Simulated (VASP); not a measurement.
## EuPd (space group Cmcm): computed properties

These are PBEsol GGA, VASP's PBE PAW potentials (set 64) (plane waves; VASP) values and carry that method's errors.

```json
{
 "space_group": "Cmcm (63)",
 "cell": "a = 3.8519 Å, b = 10.6297 Å, c = 4.3415 Å, α = β = γ = 90.00°",
 "volume_per_atom": "22.22 Å³/atom",
 "band gap (over mesh and band path)": "none (metal, semimetal or under 0.01 eV)",
 "hill_bulk_modulus": "56.6 GPa",
 "hill_shear_modulus": "23.0 GPa",
 "Poisson's ratio": "0.321",
 "density": "9.65 g/cm³",
 "optical Γ-point spectrum": "62, 82, 93, 96.1, 96.4, 101, 109, 129, 148 cm⁻¹"
}
```

```yaml
crystal:
  lattice:
    - [1.92593, -5.31487, 0.00000]
    - [1.92593, 5.31487, 0.00000]
    - [0.00000, 0.00000, 4.34154]
  atoms:
    - { symbol: Eu, position: [0.86108, 0.13892, 0.75000] }
    - { symbol: Eu, position: [0.13892, 0.86108, 0.25000] }
    - { symbol: Pd, position: [0.58130, 0.41870, 0.75000] }
    - { symbol: Pd, position: [0.41870, 0.58130, 0.25000] }
```

The 4f electrons are frozen in the core of the lanthanide potential, so 4f levels, which can set the real gap, and their magnetism are missing. Finite-difference elastic constants of metals are sensitive to mesh and smearing; shear constants can be off by tens of GPa.

The structure comes from a computed database's EuPd entry (Cmcm); how it stands against other phases isn't given here. It was relaxed first, which changed the volume by -11 %. Symmetry was kept, so distortions that lower it aren't found.
